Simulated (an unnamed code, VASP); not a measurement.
# H89C3S3O52F9: VASP beside the unnamed code

Wanted: the spread between two codes on one cell, functional and k mesh. Of the first pair: The structure shown is the start of the unnamed-code relaxation below; VASP solves that cell, so the two are compared at the walk's first step.

Program: the unnamed code. Level of theory: plane waves, with VASP 6.6.1 beside it; PBE with D3(BJ). Results are calculated unless marked as measured.

In doubt: warnings of the run leave room for a lower electronic state (step 2), so energies may not be the lowest and differences between runs may mislead.

### Step 1. Starting point

The cell holds 156 atoms: 52 O, 3 S, 3 C, 9 F and 89 H. Its edges and angles: a = 11.825 Å, b = 11.825 Å, c = 11.825 Å, α = 90.0°, β = 90.0°, γ = 90.0°. The cell carries charge −1.

### Step 2. The unnamed code: relaxation, PBE with D3(BJ)

The unnamed code runs on its default PAW (the set named soft_2) files.

The two programs are compared at the cell with which this relaxation starts, whose forces are those of its first step.

input.yaml

```yaml
crystal:
  lattice:
    - [11.82524, 0.0, 0.0]
    - [0.0, 11.82524, 0.0]
    - [0.0, 0.0, 11.82524]
  atoms:
    - { symbol: O, position: [0.78852, 0.29748, 0.51932] }
    - { symbol: S, position: [0.81838, 0.20393, 0.59664] }
    - { symbol: O, position: [0.80851, 0.2362, 0.71754] }
    - { symbol: O, position: [0.91919, 0.14101, 0.56745] }
    - { symbol: C, position: [0.697, 0.10402, 0.57671] }
    - { symbol: F, position: [0.59932, 0.15279, 0.60929] }
    - { symbol: F, position: [0.71323, 0.00986, 0.64119] }
    - { symbol: F, position: [0.68816, 0.07212, 0.46897] }
    - { symbol: O, position: [0.28422, 0.53417, 0.51563] }
    - { symbol: S, position: [0.22985, 0.43452, 0.56601] }
    - { symbol: O, position: [0.10633, 0.43269, 0.55881] }
    - { symbol: O, position: [0.27434, 0.40737, 0.68011] }
    - { symbol: C, position: [0.2766, 0.31117, 0.47766] }
    - { symbol: F, position: [0.2322, 0.21576, 0.51942] }
    - { symbol: F, position: [0.38995, 0.30336, 0.47926] }
    - { symbol: F, position: [0.24167, 0.32553, 0.37071] }
    - { symbol: O, position: [0.52395, 0.73716, 0.25656] }
    - { symbol: S, position: [0.43838, 0.81303, 0.20735] }
    - { symbol: O, position: [0.33616, 0.82873, 0.27484] }
    - { symbol: O, position: [0.41698, 0.7905, 0.08609] }
    - { symbol: C, position: [0.50771, 0.95706, 0.20658] }
    - { symbol: F, position: [0.49947, 0.00505, 0.30879] }
    - { symbol: F, position: [0.4567, 0.02421, 0.13018] }
    - { symbol: F, position: [0.61787, 0.9479, 0.17907] }
    - { symbol: O, position: [0.13456, 0.66709, 0.37828] }
    - { symbol: H, position: [0.18524, 0.62658, 0.42977] }
    - { symbol: H, position: [0.02384, 0.65855, 0.40602] }
    - { symbol: H, position: [0.15155, 0.63569, 0.29965] }
    - { symbol: O, position: [0.96496, 0.12763, 0.25008] }
    - { symbol: H, position: [0.95499, 0.04147, 0.23212] }
[... 120 atom lines left out ...]
    - { symbol: O, position: [0.7587, 0.12583, 0.0298] }
    - { symbol: H, position: [0.83012, 0.12761, 0.98723] }
    - { symbol: H, position: [0.7066, 0.08447, 0.9776] }
    - { symbol: O, position: [0.78856, 0.60209, 0.27688] }
    - { symbol: H, position: [0.81433, 0.61741, 0.1991] }
    - { symbol: H, position: [0.75791, 0.52424, 0.2705] }
total_charge: -1
kpoints:
  mp_grid: { grid: [1, 1, 1] }
hamiltonian:
  xc: pbe
  dispersion: d3bj
scf:
  occupations: { method: fermi_dirac, width: 0.01 }
  lower_state_search: "off"
output:
  forces: true
magnetization:
  spin_polarized: true
  initial_magnetization: 1
relax:
  f_tol: 0.05
  max_steps: 90
```

On the command line:

```console
> dft run input.yaml --threads 4 --pin off --max-ram 8192MiB --backend cpu --events-out ev --progress --plain --runs-dir out
```

Numbers of over 12 decimals in the logs are rounded to 6 here.

Output:

```text
Engine: dft, x86_64-unknown-linux-gnu
Pseudopotentials: kind: paw
Pseudopotential: O, paw, valence charge 6, recommended cutoff 420 eV (normal), O.paw
Pseudopotential: S, paw, valence charge 6, recommended cutoff 420 eV (normal), S.paw
Pseudopotential: C, paw, valence charge 4, recommended cutoff 420 eV (normal), C.paw
Pseudopotential: F, paw, valence charge 7, recommended cutoff 420 eV (normal), F.paw
Pseudopotential: H, paw, valence charge 1, recommended cutoff 420 eV (normal), H.paw
Functional definition: PBE
  parameter kappa = 0.804
  parameter beta = 0.066725
  exchange = pbe_x(kappa = kappa, mu = beta*pi^2/3)
  correlation = pbe_c(beta = beta)
Crystal: 156 atoms, lattice volume = 1653.598 Å³
Basis set: ecut = 420 eV, 32423 PW (Γ), exchange–correlation on 160×160×160 points (8 copies of the dense FFT grid, shifted against one another)
Bands: 404, of which v1, the nominal top of the filled ones, is band 248 counted from 1 (247 counted from 0)
Symmetry: 1 space group operations
Space group: P1 (ITA 1), of the structure as read, at distance tolerance 1.2e-4 Å
Magnetic group: BNS 1.1 (UNI 1), of the structure as read, at distance tolerance 1.2e-4 Å
k-points: 1
Non-local potential: O, projectors of the file, l = 0: 2, l = 1: 2, l = 2: 1
Non-local potential: S, projectors of the file, l = 0: 2, l = 1: 2, l = 2: 2
Non-local potential: C, projectors of the file, l = 0: 2, l = 1: 2, l = 2: 1
Non-local potential: F, projectors of the file, l = 0: 2, l = 1: 2, l = 2: 1
Non-local potential: H, projectors of the file, l = 0: 2, l = 1: 1
PAW form: soft (Blöchl's): semilocal exchange-correlation on the pseudo side does not see the compensation charge
PAW one-centre angular grid: O, 110 points (default); XC on 64 Gauss nodes
PAW one-centre angular grid: S, 110 points (default); XC on 64 Gauss nodes
PAW one-centre angular grid: C, 110 points (default); XC on 64 Gauss nodes
PAW one-centre angular grid: F, 110 points (default); XC on 64 Gauss nodes
PAW one-centre angular grid: H, 110 points (default); XC on 64 Gauss nodes
Starting moments: Σ|m| = 1 μB on 156 of 156 sites
Initial wavefunctions: pseudopotential atomic-orbital guess
Functional: x = pbe(κ = 0.804, μ = 0.219515), c = pbe(β = 0.066725)
SCF iter   1: F=—  HF=-41727.824393 eV  |F-HF|=—  |Δ(HF+E_count)|=         —  Δρ=5.87e-2 (↑5.83e-2 ↓5.87e-2)  dr2=1.94e2  dr2_m=3.52e-3  M=1.000 μB ∫|m|=1.006 μB  β_m=1.00  ethr=3.10e-3  ⟨swp⟩=6.0  Hψ=3746  notcnv=0  defer=36
preconditioner: auto → Resta (q_TF=auto, 2.231 Å⁻¹)  ε∞=2.3  [insulator: Δε(μ)=1.060 eV  Ē_g=15.586 eV  σ=0.010 eV  W_gap=1.00  n_scr=304 (ndim 8)  ℏωp=17.6 eV  f_vac=0.204  D(μ)=0.00/eV (n_scr^D=0)  ε∞_Penn≈2.3]
spin=Collinear: Resta preconditioning applied to the charge; magnetization (m = ρ↑ − ρ↓) channel mixes plain (no charge-response kernel on spin).
SCF iter   2: F=—  HF=-41680.300695 eV  |F-HF|=—  |Δ(HF+E_count)|=         —  Δρ=2.74e-2 (↑2.74e-2 ↓2.74e-2)  dr2=3.96e1  dr2_m=4.49e-4  M=0.658 μB ∫|m|=0.683 μB  β_m=0.30  ethr=3.10e-3  ⟨swp⟩=3.0  Hψ=1432  notcnv=0  defer=300
Mixer restart at iter 2: flushing history
SCF iter   3: F=—  HF=-41673.101357 eV  |F-HF|=—  |Δ(HF+E_count)|=    7.20e0  Δρ=1.81e-2 (↑1.81e-2 ↓1.81e-2)  dr2=1.33e1  dr2_m=4.11e-4  M=0.586 μB ∫|m|=0.610 μB  β_m=0.30  ethr=3.10e-3  ⟨swp⟩=3.0  Hψ=1357  notcnv=0  defer=300
SCF iter   4: F=—  HF=-41670.701575 eV  |F-HF|=—  |Δ(HF+E_count)|=    2.40e0  Δρ=9.22e-3 (↑9.22e-3 ↓9.11e-3)  dr2=2.41e0  dr2_m=5.38e-4  M=0.424 μB ∫|m|=0.447 μB  β_m=0.30  ethr=2.69e-3  ⟨swp⟩=3.0  Hψ=876  notcnv=0  defer=300
SCF iter   5: F=—  HF=-41670.393266 eV  |F-HF|=—  |Δ(HF+E_count)|=   3.08e-1  Δρ=1.45e-3 (↑1.45e-3 ↓1.35e-3)  dr2=8.37e-2  dr2_m=9.94e-4  M=0.107 μB ∫|m|=0.138 μB  β_m=0.30  ethr=4.86e-4  ⟨swp⟩=3.0  Hψ=1414  notcnv=0  defer=300
SCF iter   6: F=—  HF=-41670.424349 eV  |F-HF|=—  |Δ(HF+E_count)|=   3.11e-2  Δρ=1.00e-3 (↑1.00e-3 ↓9.88e-4)  dr2=3.73e-2  dr2_m=7.25e-4  M=0.018 μB ∫|m|=0.055 μB  β_m=0.30  ethr=1.69e-5  ⟨swp⟩=3.5  Hψ=754  notcnv=0  defer=300
SCF iter   7: F=—  HF=-41670.454530 eV  |F-HF|=—  |Δ(HF+E_count)|=   3.02e-2  Δρ=3.89e-4 (↑3.89e-4 ↓3.64e-4)  dr2=5.09e-3  dr2_m=5.50e-4  M=-0.069 μB ∫|m|=0.072 μB  β_m=0.30  ethr=7.54e-6  ⟨swp⟩=3.5  Hψ=1125  notcnv=0  defer=300
SCF iter   8: F=—  HF=-41670.460562 eV  |F-HF|=—  |Δ(HF+E_count)|=   6.03e-3  Δρ=2.09e-4 (↑1.55e-4 ↓2.09e-4)  dr2=7.36e-4  dr2_m=2.60e-4  M=-0.059 μB ∫|m|=0.063 μB  β_m=0.30  ethr=1.03e-6  ⟨swp⟩=3.0  Hψ=877  notcnv=0  defer=300
SCF iter   9: F=—  HF=-41670.461499 eV  |F-HF|=—  |Δ(HF+E_count)|=   9.38e-4  Δρ=9.87e-5 (↑9.87e-5 ↓9.30e-5)  dr2=1.55e-4  dr2_m=9.47e-5  M=-0.029 μB ∫|m|=0.033 μB  β_m=0.30  ethr=1.49e-7  ⟨swp⟩=2.5  Hψ=993  notcnv=0  defer=300
Mixer restart at iter 9: flushing history
[...]
- { symbol: H, position: [0.239847, 0.538240, 0.174752] }
    - { symbol: H, position: [0.107363, 0.524413, 0.173395] }
    - { symbol: O, position: [0.863143, 0.917426, 0.845588] }
    - { symbol: H, position: [0.903756, 0.989191, 0.852910] }
    - { symbol: H, position: [0.916012, 0.863758, 0.807319] }
    - { symbol: O, position: [0.018404, 0.774786, 0.755270] }
    - { symbol: H, position: [-6.764999798812931e-5, 0.694886, 0.736429] }
    - { symbol: H, position: [0.036141, 0.816333, 0.683102] }
    - { symbol: O, position: [0.642029, 0.811919, 0.451309] }
    - { symbol: H, position: [0.618229, 0.778487, 0.378804] }
    - { symbol: H, position: [0.569258, 0.846116, 0.481090] }
    - { symbol: O, position: [0.510798, 0.404269, 0.730209] }
    - { symbol: H, position: [0.558844, 0.425347, 0.665447] }
    - { symbol: H, position: [0.433942, 0.404942, 0.699681] }
    - { symbol: O, position: [0.361022, 0.450067, 0.155421] }
    - { symbol: H, position: [0.403514, 0.491102, 0.094938] }
    - { symbol: H, position: [0.317793, 0.392139, 0.113192] }
    - { symbol: O, position: [0.681827, 0.393716, 0.244718] }
    - { symbol: H, position: [0.612080, 0.427191, 0.278124] }
    - { symbol: H, position: [0.658982, 0.375528, 0.165937] }
    - { symbol: O, position: [0.874132, 0.870123, 0.433238] }
    - { symbol: H, position: [0.893257, 0.890419, 0.353729] }
    - { symbol: H, position: [0.791025, 0.871639, 0.438760] }
    - { symbol: O, position: [0.600202, 0.825609, 0.943974] }
    - { symbol: H, position: [0.597852, 0.906056, 0.918722] }
    - { symbol: H, position: [0.532230, 0.815691, 0.990840] }
    - { symbol: O, position: [0.503240, 0.226020, 0.867531] }
    - { symbol: H, position: [0.518820, 0.286353, 0.809811] }
    - { symbol: H, position: [0.420579, 0.212646, 0.858615] }
    - { symbol: O, position: [0.065855, 0.913444, 0.584659] }
    - { symbol: H, position: [0.086730, 0.978607, 0.631503] }
    - { symbol: H, position: [0.997774, 0.935441, 0.543120] }
    - { symbol: O, position: [0.624811, 0.466744, 0.529264] }
    - { symbol: H, position: [0.679891, 0.404821, 0.518711] }
    - { symbol: H, position: [0.575072, 0.469648, 0.462163] }
    - { symbol: O, position: [0.622674, 0.038964, 0.873829] }
[...]
- { symbol: O, position: [0.376091, 0.706271, 0.659343] }
[...]
- { symbol: O, position: [0.979604, 0.548833, 0.728033] }
[...]
- { symbol: O, position: [0.287389, 0.588246, 0.841315] }
[...]
- { symbol: O, position: [0.586255, 0.690766, 0.760387] }
[...]
- { symbol: O, position: [0.816604, 0.830915, 0.044154] }
[...]
- { symbol: O, position: [0.500388, 0.503431, 0.331158] }
[...]
- { symbol: O, position: [0.867844, 0.609583, 0.053863] }
[...]
- { symbol: O, position: [0.086208, 0.521244, 0.924918] }
[...]
- { symbol: O, position: [0.462780, 0.577996, 0.994273] }
[...]
- { symbol: O, position: [0.774043, 0.469215, 0.738575] }
[...]
- { symbol: O, position: [0.933408, 0.660252, 0.432665] }
[...]
- { symbol: O, position: [0.947984, 0.143098, 0.880323] }
[...]
- { symbol: O, position: [0.171329, 0.849411, 0.906128] }
[...]
- { symbol: O, position: [0.688334, 0.520381, 0.944232] }
[...]
- { symbol: O, position: [0.140943, 0.047202, 0.781319] }
[...]
- { symbol: O, position: [0.981206, 0.441150, 0.164227] }
[...]
- { symbol: O, position: [0.947169, 0.397729, 0.378832] }
    - { symbol: H, position: [0.889122, 0.355002, 0.420037] }
    - { symbol: H, position: [0.00810876, 0.409080, 0.433502] }
    - { symbol: O, position: [0.214950, 0.336031, 0.010776] }
    - { symbol: H, position: [0.240506, 0.292106, 0.943065] }
    - { symbol: H, position: [0.171589, 0.400746, 0.979726] }
    - { symbol: O, position: [0.760245, 0.124932, 0.031432] }
    - { symbol: H, position: [0.831365, 0.127107, 0.988187] }
    - { symbol: H, position: [0.707708, 0.083699, 0.979421] }
    - { symbol: O, position: [0.787753, 0.601208, 0.280473] }
    - { symbol: H, position: [0.812369, 0.618076, 0.202482] }
    - { symbol: H, position: [0.757504, 0.523296, 0.273371] }
```

Elapsed: 77 s, on 4 threads of Intel Xeon Platinum 8488C (Sapphire Rapids), shared host; peak memory 3.5 GiB.

### Step 3. VASP: single point, PBE with D3(BJ), start cell, pair 1

The same cell, functional, mesh and smearing now go to VASP, with its own data sets.

Lines of VASP's logs that name or quote its potential files are left out.

INCAR

```
SYSTEM = H89C3S3O52F9
PREC = Accurate
ENCUT = 520
EDIFF = 1E-06
NELM = 200
ISMEAR = -1
SIGMA = 0.01
LREAL = Auto
ALGO = Normal
GGA = PE
IVDW = 12
NELECT = 495
NBANDS = 356
ISPIN = 2
MAGMOM = 0 0 0 0 0 -0 -0 -0 0 0 -0 0 0 0 0 0 -0 0 -0 0 -0 0 -0 -0 -0 0 -0 0 0 0 -0 0 -0 -0 -0 0 0 0 -0 -0 -0 -0 -0 -0 0 -0 0 -0 -0 0 -0 0 0 0 -0 -0 -0 0 -0 0 -0 0 0 -0 0 0 0 -0 -0 -0 -0 -0 0 -0 0 -0 -0 -0 -0 -0 -0 -0 -0 -0 -0 0 -0 0 0 0 -0 -0 -0 0 -0 -0 0 -0 0 0 0 0 -0 -0 0 0 -0 0 -0 -0 0 -0 0 -0 -0 0 -0 -0 0 0 0 0 0 -0 -0 -0 -0 -0 0 0 0 -0 0 0 0 0 -0 0 0 0 -0 -0 0 -0 -0 -0 0 0 0 -0 -0 -0 0 -0 -0 0
LORBIT = 11
LWAVE = .FALSE.
LCHARG = .FALSE.
ISIF = 2
LASPH = .TRUE.
GGA_COMPAT = .FALSE.
```

POSCAR

```
H89C3S3O52F9
1.0
   11.8252400000      0.0000000000      0.0000000000
    0.0000000000     11.8252400000      0.0000000000
    0.0000000000      0.0000000000     11.8252400000
O S C F H
52 3 3 9 89
Direct
    0.7885167658      0.2974823344      0.5193213838
    0.8085079034      0.2361981660      0.7175414622
    0.9191864182      0.1410119372      0.5674472569
    0.2842225612      0.5341709767      0.5156258985
    0.1063318799      0.4326931208      0.5588131826
    0.2743369268      0.4073659393      0.6801130463
    0.5239470827      0.7371605143      0.2565613890
    0.3361623104      0.8287273662      0.2748358596
    0.4169809661      0.7905040405      0.0860870477
    0.1345596368      0.6670900548      0.3782840771
    0.9649613877      0.1276337732      0.2500837192
    0.7064803759      0.6615425987      0.5922332232
    0.1395997037      0.8879566081      0.1399971586
    0.2761888976      0.2202661426      0.8268584824
    0.4372680808      0.8787897751      0.5164800038
    0.7607372028      0.1777722905      0.2585063813
    0.1685970010      0.5816626132      0.1793367407
    0.8648534829      0.9175881420      0.8481011802
    0.0200672460      0.7756206217      0.7569909786
    0.6418558947      0.8104613522      0.4491494464
    0.5109663736      0.4036535411      0.7299302171
    0.3609313638      0.4508322875      0.1544408401
    0.6825992538      0.3946727508      0.2436821578
    0.8751703982      0.8702740917      0.4342491146
    0.6013070348      0.8253785970      0.9428223021
    0.5017488017      0.2266592475      0.8676441239
    0.0639817881      0.9116516874      0.5860515305
    0.6253065477      0.4653605339      0.5295960167
    0.6208415220      0.0393818646      0.8726926473
    0.3738528774      0.7041210157      0.6622867697
[... 120 atom lines left out ...]
    0.2382108101      0.2951737132      0.9416468503
    0.1686900224      0.4032560861      0.9794980905
    0.8301226867      0.1276084037      0.9872273205
    0.7065987667      0.0844718585      0.9776038372
    0.8143259672      0.6174081879      0.1990995532
    0.7579127358      0.5242430598      0.2704976812
```

KPOINTS

```
Automatic mesh
0
Gamma
1 1 1
0 0 0
```

The projector-augmented-wave data sets are O, S, C, F and H (PBE family, release 64).

On the command line:

```console
> export OMP_NUM_THREADS=3
> mpirun -np 1 vasp_gam
```

Output:

```text
[banner, memory and clock lines left out]
running    1 mpi-ranks, on    1 nodes
[...]
Offloading initialized ...    1 GPUs detected
[...]
LDA part: xc-table for (Slater+PW92), standard interpolation
 POSCAR, INCAR and KPOINTS ok, starting setup
[...]
entering main loop
       N       E                     dE             d eps       ncg     rms          rms(c)
DAV:   1     0.420891169809E+04    0.42089E+04   -0.28179E+05  1504   0.132E+03
DAV:   2    -0.445581339870E+03   -0.46545E+04   -0.44771E+04  1752   0.332E+02
DAV:   3    -0.847518872141E+03   -0.40194E+03   -0.39914E+03  1744   0.102E+02
DAV:   4    -0.854506673762E+03   -0.69878E+01   -0.69568E+01  1768   0.146E+01
DAV:   5    -0.854654902562E+03   -0.14823E+00   -0.14808E+00  1744   0.198E+00BRMIX: very serious problems
 the old and the new charge density differ
 old charge density:   494.00000 new  495.00000
    0.836E+01
DAV:   6    -0.781757075675E+03    0.72898E+02   -0.24041E+02  1720   0.273E+01    0.419E+01
DAV:   7    -0.781442275426E+03    0.31480E+00   -0.19715E+01  1728   0.773E+00    0.168E+01
DAV:   8    -0.780927331518E+03    0.51494E+00   -0.19037E+00  1760   0.277E+00    0.412E+00
DAV:   9    -0.780868179085E+03    0.59152E-01   -0.23792E-01  1784   0.113E+00    0.747E-01
[...]
DAV:  16    -0.780878210641E+03    0.10446E-04   -0.96457E-05  1672   0.269E-02    0.177E-02
DAV:  17    -0.780878211176E+03   -0.53488E-06   -0.22566E-05  1568   0.132E-02    0.102E-02
DAV:  18    -0.780878211324E+03   -0.14782E-06   -0.50895E-06  1568   0.725E-03
   1 F= -.78707734E+03 E0= -.78707041E+03  d E =-.138629E-01  mag=    -0.0000
```

Hardware: 1 × NVIDIA H100 80GB HBM3 (shared with other runs) with 1 MPI rank × 3 threads of AMD EPYC 7R13 (Zen 3), shared host.

From OUTCAR (step 3):

```text
 magnetization (x)
# of ion       s       p       d       tot
------------------------------------------
    1        0.000  -0.000   0.000   0.000
    2        0.000  -0.000   0.000   0.000
    3        0.000   0.000   0.000   0.000
    4        0.000   0.000   0.000   0.000
    5        0.000   0.000   0.000   0.000
    6        0.000   0.000   0.000   0.000
[...]
154        0.000   0.000   0.000   0.000
  155       -0.000   0.000   0.000  -0.000
  156       -0.000   0.000   0.000   0.000
--------------------------------------------------
tot          0.000   0.000   0.000   0.000
```

This run allows spin, but its moments start at zero, where symmetry between the spins tends to hold them. Its electron count is odd, so without a moment it is a metal by construction.

### Step 4. Side by side

Known differences besides the potentials themselves: the cutoff is 420 eV in the unnamed code and 520 eV in VASP (PREC = Accurate, projectors in real space). Total energies have different zeros and are not compared.

Forces on 7 of the 156 atoms, those with the largest forces and the largest differences (eV/Å; atoms numbered as in POSCAR):

| atom | unnamed code x, y, z | VASP x, y, z |
| --- | --- | --- |
| C58 | -0.016, -0.017, -0.061 | -0.177, -0.374, -0.070 |
| F61 | 0.000, 0.004, -0.020 | -0.026, -0.113, -0.436 |
| F62 | -0.014, -0.031, 0.006 | -0.186, -0.384, 0.172 |
| F63 | 0.025, -0.009, -0.002 | 0.439, -0.031, 0.013 |
| F64 | -0.017, 0.003, -0.044 | -0.150, 0.064, -0.436 |
| F65 | 0.000, 0.030, 0.060 | -0.038, 0.200, 0.447 |
| F67 | 0.018, -0.003, 0.009 | 0.411, -0.048, -0.090 |

The forces differ by 87 meV/Å r.m.s., which is 84.5 % of the r.m.s. force of 0.104 eV/Å (both taken over all components). Moments aren't recorded for both runs of this pair, so they may hold unlike magnetic states. The cell carries a charge of -1 e against a uniform background, so its pressure also hangs on how the neutralising background is counted, and in a defect's cell a gap may be the spacing between its levels.

### Step 5. The unnamed code: relaxation, PBE with D3(BJ)

This run makes the geometry at which the two programs are then compared.

The structure compared here is the end of the unnamed-code relaxation.

This is the run of step 2 again, met here at its other cell.

(Continued in part 2 of 2.)

[Lines on the potential files, build, host, timing and source positions are cut from VASP's logs without a mark.]

[Logs are printed without paths, hosts, clocks, repeated set-up lines and the standing remarks that a program may print on its own settings, such as how far it seeks lower states.]

[Hosts, paths, dates, database ids (printed as entryN), source tags and the programs' standing remarks are cut or masked in the printed files.]

[VASP runs that did not converge can be left out without a line of their own.]
